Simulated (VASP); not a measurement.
A convergence study with VASP on HfN (rock salt): one setting is varied, all else stays as given below, so the limit is that of these other settings.

```xyz
2
Lattice="0.0000 2.2600 2.2600 2.2600 0.0000 2.2600 2.2600 2.2600 0.0000" Properties=species:S:1:pos:R:3 pbc="T T T"
Hf     0.0000     0.0000     0.0000
N      2.2600     2.2600     2.2600
```

These are PBEsol GGA, VASP's PBE PAW potentials (set 64) (plane waves; VASP) values and carry that method's errors. The tightest run used: 700 eV cut-off, 24×24×24 Γ-centred mesh, first-order Methfessel-Paxton smearing of 0.10 eV, potentials Hf_pv N.

Problem. The settings run are 2×2×2 mesh; 3×3×3 mesh; 4×4×4 mesh; 5×5×5 mesh; 6×6×6 mesh; 7×7×7 mesh; 8×8×8 mesh; 9×9×9 mesh; 10×10×10 mesh; 11×11×11 mesh; 12×12×12 mesh; 13×13×13 mesh; 14×14×14 mesh; 15×15×15 mesh; 16×16×16 mesh; 17×17×17 mesh; 18×18×18 mesh; 19×19×19 mesh; 20×20×20 mesh; 21×21×21 mesh; 22×22×22 mesh; 23×23×23 mesh; 24×24×24 mesh. From which on does the energy per atom stay within 0.005 eV/atom of the tightest run?

Solution. From 9×9×9 mesh on: it is off by 0.0031 there and by no more than 0.005 in any finer run, while 8×8×8 mesh is off by 0.0079.
```tsv
setting	E (eV/atom)	pressure (GPa)	irreducible k-points	difference judged (eV/atom)
2×2×2 mesh	-11.4329	-5.28	3	0.0629
3×3×3 mesh	-11.3825	-3.53	4	0.1134
4×4×4 mesh	-11.4928	-5.42	8	0.0030
5×5×5 mesh	-11.5020	-5.79	10	0.0062
6×6×6 mesh	-11.5148	-5.81	16	0.0190
7×7×7 mesh	-11.4858	-5.41	20	0.0101
8×8×8 mesh	-11.4879	-5.41	29	0.0079
9×9×9 mesh	-11.4989	-5.65	35	0.0031
10×10×10 mesh	-11.4921	-5.63	47	0.0037
11×11×11 mesh	-11.4927	-5.59	56	0.0031
12×12×12 mesh	-11.5003	-5.76	72	0.0045
13×13×13 mesh	-11.4953	-5.67	84	0.0005
14×14×14 mesh	-11.4939	-5.64	104	0.0019
15×15×15 mesh	-11.4961	-5.67	120	0.0003
16×16×16 mesh	-11.4965	-5.66	145	0.0006
17×17×17 mesh	-11.4950	-5.65	165	0.0009
18×18×18 mesh	-11.4955	-5.66	195	0.0003
19×19×19 mesh	-11.4969	-5.69	220	0.0011
20×20×20 mesh	-11.4952	-5.66	256	0.0006
21×21×21 mesh	-11.4955	-5.66	286	0.0003
22×22×22 mesh	-11.4961	-5.67	328	0.0003
23×23×23 mesh	-11.4956	-5.67	364	0.0002
24×24×24 mesh	-11.4958	-5.67	413	0.0000
```

The compound is HfN in the rock salt structure. The cell was not relaxed at this level. The electron count is odd and the run is not spin-polarised, which forces a metal.
